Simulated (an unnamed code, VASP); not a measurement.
# Cross-check of SiTe2 between VASP and the unnamed code, part 2 of 2

Aim: how closely do two programs agree when they are given the same cell, functional and k mesh? The cell is generated by rule, not measured, and may not be a known phase. The cell is taken from a series of runs on this material, whose earlier steps may have relaxed, scaled, displaced or heated it; both programs get it as it stands.

VASP 6.6.1 and the unnamed code.

So far: Set-up; VASP: zone-centre phonons, PBEsol.

### 2. VASP: zone-centre phonons, PBEsol (continued)

Level of this step: PBEsol; plane waves and PAW (Si, Te); invented cell (VASP).

Numbers of over 12 decimals in the logs are rounded to 6 here.

From OUTCAR (step 2):

```text
ion  position               nearest neighbor table
   1  0.500  0.500  0.500-   5 2.55   6 2.55   6 2.55   5 2.55
   2  0.000  0.000  0.000-   3 2.55   4 2.55   3 2.55   4 2.55
   3  0.000  0.500  0.862-   2 2.55   2 2.55
   4  0.500  0.000  0.138-   2 2.55   2 2.55
   5  0.000  0.500  0.362-   1 2.55   1 2.55
   6  0.500  0.000  0.638-   1 2.55   1 2.55

  LATTYP: Found a simple tetragonal cell.
 ALAT       =     3.9269709502
 C/A-ratio  =     2.9934683914

 Subroutine GETGRP returns: Found 16 space group operations
 (whereof  8 operations were pure point group operations)

The static configuration has the point symmetry D_2d.
 The point group associated with its full space group is D_4h.

 Found     45 irreducible k-points:

   k-points           NKPTS =     45   k-points in BZ     NKDIM =     45   number of bands    NBANDS=     22

   dimension x,y,z NGX =    30 NGY =   30 NGZ =   90
   dimension x,y,z NGXF=    60 NGYF=   60 NGZF=  180

   ENCUT  =  500.0 eV  36.75 Ry    6.06 a.u.   7.16  7.16 21.43*2*pi/ulx,y,z

   NELECT =      32.0000    total number of electrons

 k-points in reciprocal lattice and weights: Automatic mesh
   0.00000000  0.00000000  0.00000000       0.004
   0.12500000  0.00000000  0.00000000       0.016
   0.25000000  0.00000000  0.00000000       0.016
   0.37500000  0.00000000  0.00000000       0.016
   0.50000000  0.00000000  0.00000000       0.008
   0.12500000  0.12500000  0.00000000       0.016
   0.25000000  0.12500000  0.00000000       0.031
   0.37500000  0.12500000  0.00000000       0.031
   0.50000000  0.12500000  0.00000000       0.016
[...]
0.50000000  0.37500000  0.50000000       0.016
   0.50000000  0.50000000  0.50000000       0.004

 average (electrostatic) potential at core
       1 -84.8532       2 -84.8532       3 -88.7263       4 -88.7263       5 -88.7263
       6 -88.7263

 Eigenvectors and eigenvalues of the dynamical matrix
 ----------------------------------------------------

   1 f  =   12.770278 THz    80.238021 2PiTHz  425.970609 cm-1    52.813601 meV
             X         Y         Z           dx          dy          dz
      1.963485  1.963485  5.877632     0.000000   -0.000000    0.671133
      0.000000  0.000000  0.000000     0.000000    0.000000    0.671133
      0.000000  1.963485 10.129608     0.000000   -0.000000   -0.157449
      1.963485  0.000000  1.625656    -0.000000   -0.000000   -0.157449
      0.000000  1.963485  4.251976    -0.000000   -0.000000   -0.157449
      1.963485  0.000000  7.503287     0.000000    0.000000   -0.157449

   2 f  =   12.270089 THz    77.095240 2PiTHz  409.286099 cm-1    50.744986 meV
             X         Y         Z           dx          dy          dz
      1.963485  1.963485  5.877632    -0.000000    0.000000   -0.674351
      0.000000  0.000000  0.000000     0.000000   -0.000000    0.674351
      0.000000  1.963485 10.129608    -0.000000    0.000000   -0.150417
      1.963485  0.000000  1.625656    -0.000000    0.000000   -0.150417
      0.000000  1.963485  4.251976    -0.000000   -0.000000    0.150417
      1.963485  0.000000  7.503287     0.000000   -0.000000    0.150417

   3 f  =    8.283139 THz    52.044499 2PiTHz  276.295788 cm-1    34.256296 meV
             X         Y         Z           dx          dy          dz
      1.963485  1.963485  5.877632    -0.020271    0.643506    0.000000
      0.000000  0.000000  0.000000     0.020271   -0.643506   -0.000000
      0.000000  1.963485 10.129608    -0.001265    0.289470    0.000000
      1.963485  0.000000  1.625656    -0.009119    0.040147   -0.000000
      0.000000  1.963485  4.251976     0.009119   -0.040147   -0.000000
      1.963485  0.000000  7.503287     0.001265   -0.289470   -0.000000

   4 f  =    8.283139 THz    52.044499 2PiTHz  276.295788 cm-1    34.256296 meV
             X         Y         Z           dx          dy          dz
      1.963485  1.963485  5.877632     0.643506    0.020271   -0.000000
      0.000000  0.000000  0.000000    -0.643506   -0.020271   -0.000000
      0.000000  1.963485 10.129608     0.040147    0.009119    0.000000
      1.963485  0.000000  1.625656     0.289470    0.001265   -0.000000
      0.000000  1.963485  4.251976    -0.289470   -0.001265    0.000000
      1.963485  0.000000  7.503287    -0.040147   -0.009119    0.000000

   5 f  =    8.094307 THz    50.858034 2PiTHz  269.997036 cm-1    33.475351 meV
             X         Y         Z           dx          dy          dz
      1.963485  1.963485  5.877632    -0.023295    0.646448    0.000000
      0.000000  0.000000  0.000000    -0.023295    0.646448   -0.000000
      0.000000  1.963485 10.129608     0.000677   -0.284786   -0.000000
      1.963485  0.000000  1.625656     0.010262   -0.018789   -0.000000
      0.000000  1.963485  4.251976     0.010262   -0.018789   -0.000000
      1.963485  0.000000  7.503287     0.000677   -0.284786   -0.000000

   6 f  =    8.094307 THz    50.858034 2PiTHz  269.997036 cm-1    33.475351 meV
             X         Y         Z           dx          dy          dz
      1.963485  1.963485  5.877632     0.646448    0.023295    0.000000
      0.000000  0.000000  0.000000     0.646448    0.023295    0.000000
      0.000000  1.963485 10.129608    -0.018789   -0.010262    0.000000
      1.963485  0.000000  1.625656    -0.284786   -0.000677    0.000000
      0.000000  1.963485  4.251976    -0.284786   -0.000677    0.000000
      1.963485  0.000000  7.503287    -0.018789   -0.010262    0.000000

   7 f  =    4.487999 THz    28.198926 2PiTHz  149.703517 cm-1    18.560862 meV
             X         Y         Z           dx          dy          dz
      1.963485  1.963485  5.877632    -0.000000    0.000000   -0.000000
      0.000000  0.000000  0.000000    -0.000000   -0.000000   -0.000000
      0.000000  1.963485 10.129608    -0.000000   -0.000000   -0.500000
      1.963485  0.000000  1.625656     0.000000    0.000000    0.500000
      0.000000  1.963485  4.251976    -0.000000   -0.000000    0.500000
      1.963485  0.000000  7.503287     0.000000    0.000000   -0.500000

   8 f  =    4.345292 THz    27.302275 2PiTHz  144.943340 cm-1    17.970676 meV
             X         Y         Z           dx          dy          dz
      1.963485  1.963485  5.877632     0.000000    0.000000   -0.000000
      0.000000  0.000000  0.000000     0.000000   -0.000000   -0.000000
      0.000000  1.963485 10.129608     0.000000   -0.000000    0.500000
      1.963485  0.000000  1.625656     0.000000    0.000000   -0.500000
      0.000000  1.963485  4.251976     0.000000   -0.000000    0.500000
      1.963485  0.000000  7.503287     0.000000    0.000000   -0.500000

   9 f  =    1.832595 THz    11.514532 2PiTHz   61.128780 cm-1     7.578999 meV
             X         Y         Z           dx          dy          dz
      1.963485  1.963485  5.877632    -0.076134   -0.180038   -0.000000
      0.000000  0.000000  0.000000     0.076134    0.180038    0.000000
      0.000000  1.963485 10.129608    -0.179838    0.459216    0.000000
      1.963485  0.000000  1.625656     0.194191   -0.425275    0.000000
      0.000000  1.963485  4.251976    -0.194191    0.425275   -0.000000
      1.963485  0.000000  7.503287     0.179838   -0.459216   -0.000000

  10 f  =    1.832595 THz    11.514532 2PiTHz   61.128780 cm-1     7.578999 meV
             X         Y         Z           dx          dy          dz
      1.963485  1.963485  5.877632    -0.180038    0.076134    0.000000
      0.000000  0.000000  0.000000     0.180038   -0.076134   -0.000000
      0.000000  1.963485 10.129608    -0.425275   -0.194191   -0.000000
      1.963485  0.000000  1.625656     0.459216    0.179838   -0.000000
      0.000000  1.963485  4.251976    -0.459216   -0.179838    0.000000
      1.963485  0.000000  7.503287     0.425275    0.194191    0.000000

  11 f  =    1.240343 THz     7.793303 2PiTHz   41.373379 cm-1     5.129643 meV
             X         Y         Z           dx          dy          dz
      1.963485  1.963485  5.877632     0.000000   -0.000000   -0.212722
      0.000000  0.000000  0.000000     0.000000   -0.000000    0.212722
      0.000000  1.963485 10.129608    -0.000000   -0.000000    0.476838
      1.963485  0.000000  1.625656     0.000000    0.000000    0.476838
      0.000000  1.963485  4.251976     0.000000    0.000000   -0.476838
      1.963485  0.000000  7.503287    -0.000000   -0.000000   -0.476838

  12 f  =    1.165252 THz     7.321496 2PiTHz   38.868633 cm-1     4.819094 meV
             X         Y         Z           dx          dy          dz
      1.963485  1.963485  5.877632     0.127890    0.126234   -0.000000
      0.000000  0.000000  0.000000     0.127890    0.126234    0.000000
      0.000000  1.963485 10.129608    -0.371223    0.310718    0.000000
      1.963485  0.000000  1.625656     0.314795   -0.366416    0.000000
      0.000000  1.963485  4.251976     0.314795   -0.366416   -0.000000
      1.963485  0.000000  7.503287    -0.371223    0.310718   -0.000000

  13 f  =    1.165252 THz     7.321496 2PiTHz   38.868633 cm-1     4.819094 meV
             X         Y         Z           dx          dy          dz
      1.963485  1.963485  5.877632    -0.126234    0.127890   -0.000000
      0.000000  0.000000  0.000000    -0.126234    0.127890    0.000000
      0.000000  1.963485 10.129608     0.366416    0.314795    0.000000
      1.963485  0.000000  1.625656    -0.310718   -0.371223    0.000000
      0.000000  1.963485  4.251976    -0.310718   -0.371223   -0.000000
      1.963485  0.000000  7.503287     0.366416    0.314795   -0.000000
    [... 43 further lines ...]
      0.000000  1.963485  4.251976    -0.445326    0.159147    0.000000
      1.963485  0.000000  7.503287    -0.449724    0.157591    0.000000

 ELASTIC MODULI CONTR FROM IONIC RELAXATION (kBar)
 Direction    XX          YY          ZZ          XY          YZ          ZX
 --------------------------------------------------------------------------------
 XX        -139.9351     46.2585   -196.3935      0.0000      0.0000      0.0000
 YY          46.2585   -139.9351   -196.3935      0.0000     -0.0000     -0.0000
 ZZ        -196.3935   -196.3935   -823.4800      0.0000      0.0000      0.0000
 XY           0.0000      0.0000      0.0000      0.0000      0.0000      0.0000
 YZ           0.0000     -0.0000      0.0000      0.0000   -390.7104     -0.0000
 ZX           0.0000     -0.0000      0.0000      0.0000     -0.0000   -229.4762
 --------------------------------------------------------------------------------
```

### 3. The unnamed code: zone-centre phonons, PBEsol

The unnamed code runs on its default PAW (the set named soft_2) files.

The same cell, functional, mesh and smearing now go to the unnamed code, which takes its cutoff from its data sets.

Input file input.yaml:

```yaml
crystal:
  lattice:
    - [3.9269709502, 0.0, 0.0]
    - [0.0, 3.9269709502, 0.0]
    - [0.0, 0.0, 11.7552634133]
  atoms:
    - { symbol: Si, position: [0.5, 0.5, 0.5] }
    - { symbol: Si, position: [0.0, 0.0, 0.0] }
    - { symbol: Te, position: [0.0, 0.5, 0.8617082734] }
    - { symbol: Te, position: [0.5, 0.0, 0.1382917266] }
    - { symbol: Te, position: [0.0, 0.5, 0.3617082734] }
    - { symbol: Te, position: [0.5, 0.0, 0.6382917266] }
kpoints:
  mp_grid: { grid: [8, 8, 4] }
hamiltonian:
  xc: pbesol
scf:
  occupations: { method: methfessel_paxton, width: 0.15 }
output:
  eigenvalues: true
phonons:
  method: dfpt
```

On the command line:

```
$ dft run input.yaml --threads 4 --pin off --max-ram 7168MiB --backend cpu --events-out ev --progress --plain --runs-dir out
```

Output:

```text
zone centre: on kpoints.mp_grid the ground state, and the responses unless they are solved on pairs of k-points, stand on 75 of the mesh's 256 k-points, reduced under 4 symmetry operations, with k and −k counted as one. Each operation leaves every solved displacement unchanged or reverses it
Engine: dft, aarch64-unknown-linux-gnu
Pseudopotentials: kind: paw
Pseudopotential: Si, paw, valence charge 4, recommended cutoff 420 eV (normal), Si.paw
Pseudopotential: Te, paw, valence charge 16, recommended cutoff 420 eV (normal), Te.paw
Functional definition: PBEsol
  exchange = pbesol_x
  correlation = pbesol_c
Crystal: 6 atoms, lattice volume = 181.279 Å³
Basis set: ecut = 420 eV, 3591 PW (Γ), exchange–correlation on 60×60×160 points (8 copies of the dense FFT grid, shifted against one another)
Bands: 44, of which v1, the nominal top of the filled ones, is band 36 counted from 1 (35 counted from 0)
Symmetry: 16 space group operations
k-points: 75 of 256 (irreducible under 4 space group operations, time reversal used)
Non-local potential: Si, projectors of the file, l = 0: 2, l = 1: 2, l = 2: 2
Non-local potential: Te, projectors of the file, l = 0: 2, l = 1: 2, l = 2: 2, l = 3: 2
PAW form: soft (Blöchl's): semilocal exchange-correlation on the pseudo side does not see the compensation charge
PAW frozen core: Si, regenerated for the run's functional, and the local potential with it (the file was generated under x = pbe(κ = 0.804, μ = 0.219515), c = pbe(β = 0.066725))
PAW frozen core: Te, regenerated for the run's functional, and the local potential with it (the file was generated under x = pbe(κ = 0.804, μ = 0.219515), c = pbe(β = 0.066725))
PAW one-centre angular grid: Si, 110 points (default); XC on 64 Gauss nodes
PAW one-centre angular grid: Te, 590 points (default); XC on 64 Gauss nodes
Initial density: superposition of atomic densities (neutral atoms: chi_scale 0, normalization atom), corrected by the library's trained network
Initial wavefunctions: pseudopotential atomic-orbital guess
Functional: x = pbesol(κ = 0.804, μ = 0.123457), c = pbesol(β = 0.046)
SCF iter   1: F=—  HF=-28848.761609 eV  |F-HF|=—  |Δ(HF+E_count)|=         —  Δρ=3.07e-3  dr2=3.87e-2  ethr=1.77e-3  ⟨swp⟩=7.4  Hψ=13813  notcnv=0
preconditioner: auto → Resta (q_TF=auto, 2.339 Å⁻¹)  ε∞=4.6  [insulator: Δε(μ)=0.104 eV  Ē_g=8.280 eV  σ=0.150 eV  W_gap=0.54  n_scr=48 (ndim 8)  ℏωp=15.6 eV  f_vac=0.006  D(μ)=0.74/eV (n_scr^D=2)  ε∞_Penn≈4.6]
SCF iter   2: F=—  HF=-28848.754049 eV  |F-HF|=—  |Δ(HF+E_count)|=   7.56e-3  S|Δr|=    0.00e0  Δρ=1.63e-3  dr2=7.33e-3  ethr=5.37e-5  ⟨swp⟩=1.9  Hψ=4320  notcnv=0
preconditioner: auto → Kerker (q_TF=auto, 2.339 Å⁻¹)  [metal: Δε(μ)=0.076 eV  Ē_g=8.272 eV  σ=0.150 eV  W_gap=0.40  n_scr=48 (ndim 8)  ℏωp=15.6 eV  f_vac=0.006  D(μ)=0.80/eV (n_scr^D=2)]
SCF iter   3: F=—  HF=-28848.752666 eV  |F-HF|=—  |Δ(HF+E_count)|=   1.38e-3  S|Δr|=    0.00e0  Δρ=3.14e-4  dr2=2.49e-4  ethr=1.02e-5  ⟨swp⟩=3.0  Hψ=6156  notcnv=0
SCF iter   4: F=—  HF=-28848.752611 eV  |F-HF|=—  |Δ(HF+E_count)|=   5.51e-5  S|Δr|=    0.00e0  Δρ=1.45e-4  dr2=7.83e-5  ethr=3.46e-7  ⟨swp⟩=2.1  Hψ=5712  notcnv=0
SCF iter   5: F=—  HF=-28848.752616 eV  |F-HF|=—  |Δ(HF+E_count)|=   5.11e-6  S|Δr|=    0.00e0  Δρ=6.26e-5  dr2=2.35e-5  ethr=1.09e-7  ⟨swp⟩=2.4  Hψ=4167  notcnv=0
SCF iter   6: F=—  HF=-28848.752615 eV  |F-HF|=—  |Δ(HF+E_count)|=   7.45e-7  S|Δr|=    0.00e0  Δρ=2.75e-5  dr2=2.87e-6  ethr=3.26e-8  ⟨swp⟩=2.0  Hψ=3891  notcnv=0
SCF iter   7: F=—  HF=-28848.752614 eV  |F-HF|=—  |Δ(HF+E_count)|=   1.39e-6  S|Δr|=    0.00e0  Δρ=8.48e-6  dr2=2.15e-7  ethr=3.99e-9  ⟨swp⟩=3.0  Hψ=6217  notcnv=0
SCF iter   8: F=—  HF=-28848.752614 eV  |F-HF|=—  |Δ(HF+E_count)|=   4.07e-8  S|Δr|=    0.00e0  Δρ=1.46e-6  dr2=5.74e-9  ethr=2.99e-10  ⟨swp⟩=2.0  Hψ=5843  notcnv=0
SCF iter   9: F=—  HF=-28848.752614 eV  |F-HF|=—  |Δ(HF+E_count)|=   1.81e-9  S|Δr|=    0.00e0  Δρ=4.85e-7  dr2=4.72e-10  ethr=7.98e-12  ⟨swp⟩=2.0  Hψ=4042  notcnv=0
SCF iter  10: F=—  HF=-28848.752614 eV  |F-HF|=—  |Δ(HF+E_count)|=  3.64e-11  S|Δr|=    0.00e0  Δρ=7.65e-8  dr2=1.49e-11  ethr=1.00e-12  ⟨swp⟩=3.0  Hψ=6151  notcnv=0
SCF iter  11: F=-28848.752614 eV  HF=-28848.752614 eV  |F-HF|=3.64e-12  |Δ(HF+E_count)|=  2.18e-11  S|Δr|=    0.00e0  Δρ=1.96e-8  dr2=9.32e-13  ethr=1.00e-12  ⟨swp⟩=11.8  Hψ=16695  notcnv=0
SCF 1 converged in 11 iterations: F = -28848.752614 eV  dr2 = 9.32e-13
  greatest PAW one-centre occupation: 0.998 electrons in one spin orbital (limit 2), on the Te atom at site 4 (counted from 0), in its partial waves of l = 2
DFPT response loops at Γ: preconditioner auto → Kerker (q_TF=auto, 2.339 Å⁻¹) (partly filled bands, converged f_vac=0.006); β = 1.00, the filter's whole step (`scf.mixing.beta` (0.50) is not read by the response loops under this deck's `scf.mixing.preconditioner`; to damp them name `kerker` or `kerker_dos`, under which they read `scf.mixing.beta`, and type it under 1.00, their step now; both keys bind the ground state too); Broyden in place of MSR1
SCF converged after 11 iterations
Stability not checked: this state was not tested for a lower state beside it, because cold or Methfessel-Paxton smearing, or corrected tetrahedra, fill the levels in a way that the test cannot read (fill_not_monotonic; see scf.lower_state_search)
Free energy (F): -28848.752614 eV
Harris-Foulkes:  -28848.752614 eV  (|F-HF|=3.64e-12)
Internal energy: -28848.755031 eV  (E = F + TS)
E sigma→0 (E₀):  -28848.753218 eV
Entropy (-TS):   0.002417 eV (0.403 meV/atom)
Fermi energy:    7.958508 eV
--- Per-component energies (eV) ---
  E_band       = -1094.402229
  E_kinetic    = 803.720340
  E_local      = -5538.513071  (includes V_loc(G=0)·N_el)
  E_nonlocal   = -1180.429706
  E_hartree    = 3428.309298
  E_xc         = -602.062603
  E_vxc        = -509.315960  (∫ρ·V_xc dr)
  E_paw        = -19336.705951  (= ΣΔE_a)
  E_vpaw       = -1526.481672  (= ΣTr[D̂ρ^β])
  E_aug_tail   = -0.000720  (compensation charges beyond the density's cutoff)
  E_ewald      = -6424.635001
  E_core_change = 1.562382  (= ΣΔE_core)
  E_smearing   = 0.002417  (= −TS)
  E_closure    = -0.000000  (closes the sum)
  Σ components = -28848.752614   (vs F -28848.752614, Δ=0.00e0)
--- Band table (eV; the first three rows and the last of 75) ---
  k-point 0: bands = [... 32 lower, 6.7306, 6.7395, 7.7678, 7.7678, 7.8453, 8.4335, 8.5274, 8.7973, ... 4 higher]
  k-point 1: bands = [... 32 lower, 6.8196, 6.8196, 7.6537, 7.6537, 8.0205, 8.4409, 8.5392, 8.7848, ... 4 higher]
  k-point 2: bands = [... 32 lower, 6.9357, 6.9357, 7.5143, 7.5143, 8.2485, 8.2485, 8.7079, 8.7079, ... 4 higher]
  k-point 74: bands = [... 32 lower, 4.6320, 4.6320, 5.3522, 5.3522, 8.6207, 8.6207, 9.5773, 9.5773, ... 4 higher]
--- Phonons (Γ-DFPT): 5 representative perturbations + reference, on 75 of 256 k-points (Σ response iterations 16) ---
  k mesh reduced under 4 symmetry operations, with k and −k counted as one. Each operation leaves every solved displacement unchanged or reverses it
  ASR residual: 1.551e-5 → 0.000e0 eV/Å²; symmetrization residual: 2.935e-6 eV/Å²
  ASR residual per site (eV/Å²): 3.30e-6 3.30e-6 1.55e-5 1.55e-5 1.55e-5 1.55e-5
  Γ frequencies (cm⁻¹): 0.00 0.00 0.00 33.46 33.46 40.05 40.05 41.47 61.78 61.78 143.77 148.03 267.19 267.19 273.68 273.68 406.74 421.62
  non-analytic LO–TO correction: not included (Born effective charges unavailable; polar crystals: no LO–TO splitting at Γ)
```

Elapsed: 95 s, on 4 threads of Arm Neoverse V2, shared host.

### 4. Comparison

Known differences besides the potentials themselves: the data sets hold 72 valence electrons in the unnamed code (on its default PAW (the set named soft_2) files) and 32 in VASP; the cutoff is 420 eV in the unnamed code and 500 eV in VASP; the unnamed code makes its cores anew for this functional, VASP keeps those of its PBE data sets. Total energies have different zeros and are not compared.

Compared:

```tsv
quantity	unnamed code	VASP	difference
optical mode 1 to 2 (cm⁻¹)	33.5	33.9	-0.4
optical mode 3 to 4 (cm⁻¹)	40.0	38.9	+1.2
optical mode 5 (cm⁻¹)	41.5	41.4	+0.1
optical mode 6 to 7 (cm⁻¹)	61.8	61.1	+1.07 %
optical mode 8 (cm⁻¹)	143.8	144.9	-0.81 %
optical mode 9 (cm⁻¹)	148.0	149.7	-1.12 %
optical mode 10 to 11 (cm⁻¹)	267.2	270.0	-1.04 %
optical mode 12 to 13 (cm⁻¹)	273.7	276.3	-0.95 %
optical mode 14 (cm⁻¹)	406.7	409.3	-0.62 %
optical mode 15 (cm⁻¹)	421.6	426.0	-1.02 %
```

Modes are paired by rising frequency, not by their patterns, so a pair may set unlike modes beside each other; they are those without the splitting of longitudinal modes.

### 5. Results

| Quantity | Value |
| --- | --- |
| r.m.s. difference of the optical zone-centre modes, each program's sorted by frequency (zone-centre phonons, PBEsol) | 2.0 cm⁻¹ |
| difference in optical mode 9 (zone-centre phonons, PBEsol) | -1.1 % |

The r.m.s. difference of the optical zone-centre modes, each program's sorted by frequency is 2.0 cm⁻¹ (zone-centre phonons, PBEsol). The data sets hold unlike numbers of valence electrons (72 in the unnamed code and 32 in VASP), so part of the differences may come from the potentials. Among the rows given in per cent, the largest difference of the zone-centre phonons, PBEsol pair is in optical mode 9, -1.1 %. How closely two codes agree says nothing of how well the functional describes the real material.

[Lines on the potential files, build, host, timing and source positions are cut from VASP's logs without a mark.]

[Logs are printed without paths, hosts, clocks, repeated set-up lines and the standing remarks that a program may print on its own settings, such as how far it seeks lower states.]

[Hosts, paths, dates, database ids (printed as entryN), source tags and the programs' standing remarks are cut or masked in the printed files.]

[VASP runs that did not converge can be left out without a line of their own.]
